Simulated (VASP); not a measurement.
A convergence study with VASP on Pt (fcc): one setting is varied, all else stays as given below, so the limit is that of these other settings.

```yaml
crystal:
  lattice:
    - [0.00000, 1.96000, 1.96000]
    - [1.96000, 0.00000, 1.96000]
    - [1.96000, 1.96000, 0.00000]
  atoms:
    - { symbol: Pt, position: [0.00000, 0.00000, 0.00000] }
```

Level of theory: PBE GGA, VASP's PBE PAW potentials (set 64) (plane waves; VASP). The tightest run used: 550 eV cut-off, 26×26×26 Γ-centred mesh, tetrahedra with Blöchl corrections, potentials Pt.

The reference is 26×26×26 mesh, which took about 30 core-seconds. Costs are core time on shared hosts, one run each; read them as rough ratios.

Q: Of the settings 3×3×3 mesh; 4×4×4 mesh; 5×5×5 mesh; 6×6×6 mesh; 7×7×7 mesh; 8×8×8 mesh; 9×9×9 mesh; 10×10×10 mesh; 11×11×11 mesh; 12×12×12 mesh; 13×13×13 mesh; 14×14×14 mesh; 15×15×15 mesh; 16×16×16 mesh; 17×17×17 mesh; 18×18×18 mesh; 19×19×19 mesh; 20×20×20 mesh; 21×21×21 mesh; 22×22×22 mesh; 23×23×23 mesh; 24×24×24 mesh; 25×25×25 mesh; 26×26×26 mesh, which is the lowest that keeps the difference from the reference in the stress, largest component (GPa) within 0.5 from there on, and what does it cost?

A: 9×9×9 mesh; its cost over the reference is about 1/3.
```json
[
 {"setting": "3×3×3 mesh", "difference in the stress, largest component (GPa)": "7.39", "cost over the reference": "about 1/4"},
 {"setting": "4×4×4 mesh", "difference in the stress, largest component (GPa)": "4.23", "cost over the reference": "about 1/3"},
 {"setting": "5×5×5 mesh", "difference in the stress, largest component (GPa)": "3.61", "cost over the reference": "about 1/3"},
 {"setting": "6×6×6 mesh", "difference in the stress, largest component (GPa)": "2.40", "cost over the reference": "about 1/4"},
 {"setting": "7×7×7 mesh", "difference in the stress, largest component (GPa)": "1.30", "cost over the reference": "about 1/3"},
 {"setting": "8×8×8 mesh", "difference in the stress, largest component (GPa)": "0.80", "cost over the reference": "about 1/3"},
 {"setting": "9×9×9 mesh", "difference in the stress, largest component (GPa)": "0.07", "cost over the reference": "about 1/3"},
 {"setting": "10×10×10 mesh", "difference in the stress, largest component (GPa)": "0.35", "cost over the reference": "about 1/3"},
 {"setting": "11×11×11 mesh", "difference in the stress, largest component (GPa)": "0.28", "cost over the reference": "about 1/3"},
 {"setting": "12×12×12 mesh", "difference in the stress, largest component (GPa)": "0.20", "cost over the reference": "about 1/3"},
 {"setting": "13×13×13 mesh", "difference in the stress, largest component (GPa)": "0.03", "cost over the reference": "about 1/2"},
 {"setting": "14×14×14 mesh", "difference in the stress, largest component (GPa)": "0.03", "cost over the reference": "about 1/2"},
 {"setting": "15×15×15 mesh", "difference in the stress, largest component (GPa)": "0.08", "cost over the reference": "within a factor of 2"},
 {"setting": "16×16×16 mesh", "difference in the stress, largest component (GPa)": "0.10", "cost over the reference": "within a factor of 2"},
 {"setting": "17×17×17 mesh", "difference in the stress, largest component (GPa)": "0.08", "cost over the reference": "within a factor of 2"},
 {"setting": "18×18×18 mesh", "difference in the stress, largest component (GPa)": "0.04", "cost over the reference": "within a factor of 2"},
 {"setting": "19×19×19 mesh", "difference in the stress, largest component (GPa)": "0.01", "cost over the reference": "within a factor of 2"},
 {"setting": "20×20×20 mesh", "difference in the stress, largest component (GPa)": "0.05", "cost over the reference": "within a factor of 2"},
 {"setting": "21×21×21 mesh", "difference in the stress, largest component (GPa)": "0.03", "cost over the reference": "within a factor of 2"},
 {"setting": "22×22×22 mesh", "difference in the stress, largest component (GPa)": "0.03", "cost over the reference": "within a factor of 2"},
 {"setting": "23×23×23 mesh", "difference in the stress, largest component (GPa)": "0.02", "cost over the reference": "within a factor of 2"},
 {"setting": "24×24×24 mesh", "difference in the stress, largest component (GPa)": "0.01", "cost over the reference": "within a factor of 2"},
 {"setting": "25×25×25 mesh", "difference in the stress, largest component (GPa)": "0.02", "cost over the reference": "within a factor of 2"},
 {"setting": "26×26×26 mesh", "difference in the stress, largest component (GPa)": "0.00", "cost over the reference": "reference"}
]
```

Left out are rungs that failed or repeat a setting and relaxations that didn't move; long series are thinned to 24 rows.

The compound is Pt in the fcc structure. The cell was not relaxed at this level.
